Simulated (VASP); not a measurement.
# A VASP study of MnAlGe (PBEsol): structure first, properties next, part 7 of 10

Aim: relax MnAlGe, then compute properties on the relaxed cell. The start is a cell from a database of measured crystal structures.

VASP 6.6.1, plane waves and PAW; the level of theory is named at each step.

Still holding for the runs below: The magnetic order is the lowest of the few collinear ones that converged above; longer or canted patterns were not tried.

So far, moment of the cell, from the last line of the log (μB): step 2 (magnetic order: ferromagnetic) 3.45; step 8 (full relaxation (PBEsol)) 3.57; step 9 (second relaxation) 3.56; step 10 (single point with fields (PBEsol)) 3.56; step 11 (band structure (PBEsol)) 3.56. The relaxed cell has a = 3.840, c = 5.830 Å (conventional setting).

## Step 12: Density of states (PBEsol)

Level of this step: PBEsol, spin-polarised from a ferromagnetic start; plane waves and PAW (Mn_pv, Al, Ge_d) (VASP).

Here the states are counted by energy and projected on the atoms. The mesh is finer than in the run before.

INCAR reads:

```
SYSTEM = MnAlGe
PREC = Accurate
ENCUT = 410
EDIFF = 1E-06
NELM = 100
ISMEAR = -5
SIGMA = 0.2
LREAL = .FALSE.
ALGO = Normal
GGA = PS
NBANDS = 52
ISPIN = 2
MAGMOM = 1.805 1.805 -0.017 -0.017 -0.054 -0.054
LASPH = .TRUE.
LMAXMIX = 4
LORBIT = 11
LWAVE = .FALSE.
LCHARG = .FALSE.
KPAR = 8
NEDOS = 2001
```

POSCAR reads:

```
MnAlGe
1.0
    3.8396184881      0.0000000000      0.0000000000
    0.0000000000      3.8396184881      0.0000000000
    0.0000000000      0.0000000000      5.8301322117
Mn Al Ge
2 2 2
Direct
    0.0000000000      0.0000000000      0.0000000000
    0.5000000000      0.5000000000      0.0000000000
    0.5000000000      0.0000000000      0.7058810200
    0.0000000000      0.5000000000      0.2941189800
    0.5000000000      0.0000000000      0.2738525020
    0.0000000000      0.5000000000      0.7261474980
```

KPOINTS reads:

```
Automatic mesh
0
Gamma
9 9 6
0 0 0
```

Potentials, in the order of the species: Mn_pv, Al and Ge_d (PBE family, release 64).

Launch:

```console
> mpirun -np 8 vasp_std
```

Output:

```text
[... set-up lines as in an earlier step ...]
 entering main loop
       N       E                     dE             d eps       ncg     rms          rms(c)
DAV:   1     0.567771005489E+03    0.56777E+03   -0.24103E+04 17616   0.225E+03
DAV:   2     0.461789077459E+02   -0.52159E+03   -0.48298E+03 12480   0.588E+02
DAV:   3    -0.386465194264E+02   -0.84825E+02   -0.82234E+02 13440   0.154E+02
DAV:   4    -0.422700784660E+02   -0.36236E+01   -0.36098E+01 14352   0.347E+01
DAV:   5    -0.423556646509E+02   -0.85586E-01   -0.85564E-01 14260   0.593E+00    0.212E+01
DAV:   6    -0.475015059374E+02   -0.51458E+01   -0.34373E+01 13672   0.424E+01    0.310E+01
DAV:   7    -0.389234670223E+02    0.85780E+01   -0.43434E+01 14188   0.347E+01    0.674E+00
DAV:   8    -0.388676141063E+02    0.55853E-01   -0.77391E-01 14060   0.466E+00    0.309E+00
DAV:   9    -0.388369007619E+02    0.30713E-01   -0.68261E-02 14260   0.159E+00    0.145E+00
DAV:  10    -0.388301182442E+02    0.67825E-02   -0.13187E-02 15096   0.600E-01    0.412E-01
DAV:  11    -0.388287674245E+02    0.13508E-02   -0.31190E-03 14096   0.269E-01    0.173E-01
DAV:  12    -0.388286914304E+02    0.75994E-04   -0.71463E-04 14316   0.112E-01    0.886E-02
DAV:  13    -0.388285385689E+02    0.15286E-03   -0.32326E-05 14480   0.301E-02    0.371E-02
DAV:  14    -0.388285120562E+02    0.26513E-04   -0.10115E-05 12832   0.189E-02    0.142E-02
DAV:  15    -0.388285178792E+02   -0.58230E-05   -0.35760E-06 11416   0.860E-03    0.642E-03
DAV:  16    -0.388285237036E+02   -0.58244E-05   -0.17361E-07  7260   0.308E-03    0.203E-03
DAV:  17    -0.388285250433E+02   -0.13397E-05   -0.63334E-08  7100   0.144E-03    0.817E-04
DAV:  18    -0.388285249219E+02    0.12145E-06   -0.12602E-08  6960   0.848E-04
   1 F= -.38828525E+02 E0= -.38828525E+02  d E =0.000000E+00  mag=     3.5584
 -----------------------------------------------------------------------------
|                                                                             |
|           W    W    AA    RRRRR   N    N  II  N    N   GGGG   !!!           |
|           W    W   A  A   R    R  NN   N  II  NN   N  G    G  !!!           |
|           W    W  A    A  R    R  N N  N  II  N N  N  G       !!!           |
|           W WW W  AAAAAA  RRRRR   N  N N  II  N  N N  G  GGG   !            |
|           WW  WW  A    A  R   R   N   NN  II  N   NN  G    G                |
|           W    W  A    A  R    R  N    N  II  N    N   GGGG   !!!           |
|                                                                             |
|     Tetrahedron method does not include variations of the Fermi             |
|     occupations, so forces and stress will be inaccurate. We suggest        |
|     using a different smearing scheme ISMEAR = 1 or 2 for metals in         |
|     relaxations.                                                            |
|                                                                             |
 -----------------------------------------------------------------------------
```

Elapsed: 63 s, on 8 MPI ranks of Intel Xeon Platinum 8488C (Sapphire Rapids), shared host; peak memory 3.3 GiB; 8.2 min of CPU time.

OUTCAR, selected parts (step 12):

```text
   k-points           NKPTS =     60   k-points in BZ     NKDIM =     60   number of bands    NBANDS=     52

   NELECT =      60.0000    total number of electrons

 E-fermi :   8.8479

 spin component 1
 k-point     1 :       0.0000    0.0000    0.0000
  band No.  band energies     occupation
    ...
     27       7.0569      1.00000
     28       7.3294      1.00000
     29       7.5004      1.00000
     30       7.5004      1.00000
     31       8.0671      1.00000
     32       9.3443      0.00000
     33       9.9117      0.00000
     34      11.7080      0.00000
     35      11.7080      0.00000
     36      12.0543      0.00000
    ...

 k-point     2 :       0.1111    0.0000    0.0000
  band No.  band energies     occupation
    ...
     27       7.1387      1.00000
     28       7.3808      1.00000
     29       7.4355      1.00000
     30       7.9897      1.00000
     31       8.0726      1.00000
     32       9.2498      0.00000
     33       9.7899      0.00000
     34      11.2239      0.00000
     35      11.7198      0.00000
     36      11.8443      0.00000
    ...

  Total        0.0885629      0.0885629     -0.1816278      0.0000000      0.0000000      0.0000000
  in kB        1.6508512      1.6508512     -3.3856219      0.0000000      0.0000000      0.0000000
  external PRESSURE =      -0.0279732 kB  Pullay stress =       0.0000000 kB

 POSITION                                       TOTAL-FORCE (eV/Angst)
 -----------------------------------------------------------------------------------
      0.00000      0.00000      0.00000         0.000000     -0.000000      0.000000
      1.91981      1.91981      0.00000         0.000000      0.000000      0.000000
      1.91981      0.00000      4.11538        -0.000000     -0.000000     -0.007035
      0.00000      1.91981      1.71475         0.000000      0.000000      0.007035
      1.91981      0.00000      1.59660        -0.000000      0.000000      0.034416
      0.00000      1.91981      4.23354         0.000000      0.000000     -0.034416
 -----------------------------------------------------------------------------------
    total drift:                                0.000000      0.000000      0.000000

  FREE ENERGIE OF THE ION-ELECTRON SYSTEM (eV)
  ---------------------------------------------------
  free  energy   TOTEN  =       -38.8285249219 eV

  energy  without entropy=      -38.8285249219  energy(sigma->0) =      -38.82852492

 magnetization (x)
# of ion       s       p       d       tot
------------------------------------------
    1        0.010   0.024   1.760   1.793
    2        0.010   0.024   1.760   1.793
    3       -0.010  -0.006   0.000  -0.016
    4       -0.010  -0.006   0.000  -0.016
    5       -0.006  -0.052   0.009  -0.049
    6       -0.006  -0.052   0.009  -0.049
--------------------------------------------------
tot         -0.011  -0.069   3.536   3.456

[... 7 parts as in an earlier step ...]

[... 14 further parts left out ...]
```

With tetrahedra the forces and stress of a metal are not exact derivatives of the energy.

Numbers from this step:

```
SCF cycles                                        : 18
irreducible k-points                              : 60
free energy (TOTEN)                               : -38.83 eV
Fermi energy                                      : 8.848 eV
pressure                                          : -0.002797 GPa
moment of the cell, from the last line of the log : 3.558 μB
DOS at the Fermi level                            : 5.784 states/eV/cell
```

The density of states has structure finer than the step of the table below, so its rows give means over 0.5 eV, whole bins alone (the curve runs from -12.0 to 3.44 eV). Peaks (eV: height): total up -2.87: 3.92, -2.08: 3.34, -1.58: 5.15, -1.08: 4.51; total down 0.00: 4.74, 0.28: 5.00, 0.43: 4.42, 0.64: 6.31; Mn d up -2.87: 2.18, -1.58: 4.24, -1.08: 3.65, 0.79: 1.51; Mn d down 0.00: 3.49, 0.28: 4.04, 0.43: 3.38, 0.64: 4.96; Ge p up -6.38: 0.297, -4.16: 0.319, -3.73: 0.398, -3.01: 0.453.

States under -12.0 eV and over 3.4 eV are left out. Table of density of states by energy, zero at the Fermi level; means over each step; 7 of 16 lines; values in states/eV/cell:

| energy (eV) | total up | total down | Mn d up | Mn d down | Ge p up | Ge p down | Al p up |
| --- | --- | --- | --- | --- | --- | --- | --- |
| -11.5 | 0.345 | 0.339 | 0.00176 | 0.00134 | 0.00359 | 0.00336 | 0.00276 |
| -11.0 | 0.453 | 0.437 | 0.00409 | 0.00305 | 0.00622 | 0.00583 | 0.00538 |
| -10.5 | 0.676 | 0.658 | 0.0100 | 0.00728 | 0.00978 | 0.00945 | 0.0105 |
| -10.0 | 0.943 | 0.908 | 0.0235 | 0.0163 | 0.0106 | 0.0102 | 0.0173 |
| -9.5 | 1.09 | 1.11 | 0.0406 | 0.0293 | 0.00874 | 0.00877 | 0.0169 |
| -9.0 | 0.236 | 0.312 | 0.0118 | 0.0112 | 9.1e-4 | 0.00122 | 0.00226 |
| -8.5 | 0 | 0 | 0 | 0 | 0 | 0 | 0 |
| -8.0 | 0.00599 | 0 | 2.0e-4 | 0 | 8.3e-4 | 0 | 2.4e-5 |
| -7.5 | 0.282 | 0.176 | 0.0131 | 0.00482 | 0.0382 | 0.0252 | 0.00212 |
| -7.0 | 0.827 | 0.621 | 0.0626 | 0.0253 | 0.107 | 0.0867 | 0.00884 |
| -6.5 | 1.55 | 1.14 | 0.188 | 0.0690 | 0.208 | 0.162 | 0.0314 |
| -6.0 | 0.846 | 1.16 | 0.168 | 0.105 | 0.110 | 0.174 | 0.0134 |
| -5.5 | 0.698 | 0.665 | 0.138 | 0.0847 | 0.0863 | 0.1000 | 0.0214 |
| -5.0 | 0.902 | 0.750 | 0.182 | 0.0919 | 0.131 | 0.116 | 0.0412 |
| -4.5 | 1.35 | 1.01 | 0.346 | 0.137 | 0.210 | 0.171 | 0.0646 |
| -4.0 | 1.90 | 1.12 | 0.680 | 0.184 | 0.282 | 0.203 | 0.0819 |
| -3.5 | 2.22 | 1.66 | 0.906 | 0.355 | 0.324 | 0.317 | 0.0812 |
| -3.0 | 3.14 | 1.93 | 1.60 | 0.510 | 0.367 | 0.382 | 0.0905 |
| -2.5 | 2.44 | 2.07 | 1.44 | 0.652 | 0.227 | 0.392 | 0.0553 |
| -2.0 | 3.00 | 2.32 | 2.01 | 1.18 | 0.176 | 0.242 | 0.0532 |
| -1.5 | 4.06 | 1.99 | 3.30 | 1.07 | 0.0703 | 0.191 | 0.0431 |
| -1.0 | 2.97 | 2.37 | 2.20 | 1.45 | 0.0924 | 0.150 | 0.0535 |
| -0.5 | 1.08 | 0.760 | 0.564 | 0.529 | 0.0831 | 0.0172 | 0.0349 |
| 0.0 | 0.899 | 2.31 | 0.519 | 1.68 | 0.0635 | 0.0437 | 0.0229 |
| 0.5 | 1.58 | 4.28 | 1.01 | 3.37 | 0.127 | 0.0735 | 0.0394 |
| 1.0 | 1.31 | 1.78 | 0.714 | 1.30 | 0.147 | 0.0514 | 0.0360 |
| 1.5 | 1.12 | 1.86 | 0.409 | 1.27 | 0.150 | 0.102 | 0.0331 |
| 2.0 | 0.815 | 1.67 | 0.236 | 0.955 | 0.0565 | 0.153 | 0.0361 |
| 2.5 | 1.60 | 1.15 | 0.362 | 0.450 | 0.116 | 0.0748 | 0.0986 |
| 3.0 | 1.19 | 1.82 | 0.241 | 0.517 | 0.103 | 0.128 | 0.0671 |

The finer mesh and the other smearing move the Fermi level by -0.01 eV from the 6×6×4 run, a small shift, which tests the Fermi level alone. Of the states within 0.3 eV of the Fermi level, the largest shares in the PAW spheres are Mn d 70 %. The rest lies in smaller channels or between the spheres.

[end of part 7 of 10]

[Lines on the potential files, build, host, timing and source positions are cut from VASP's logs without a mark.]

[Logs are printed without paths, hosts, clocks, repeated set-up lines and the standing remarks that a program may print on its own settings, such as how far it seeks lower states.]

[Hosts, paths, dates, database ids (printed as entryN), source tags and the programs' standing remarks are cut or masked in the printed files.]

[A measured line is paired with the nearest computed mode of its activity, which favours agreement.]

[In band tables of VASP the shares of atoms and orbitals are scaled to a sum of 1 inside the atoms' spheres.]
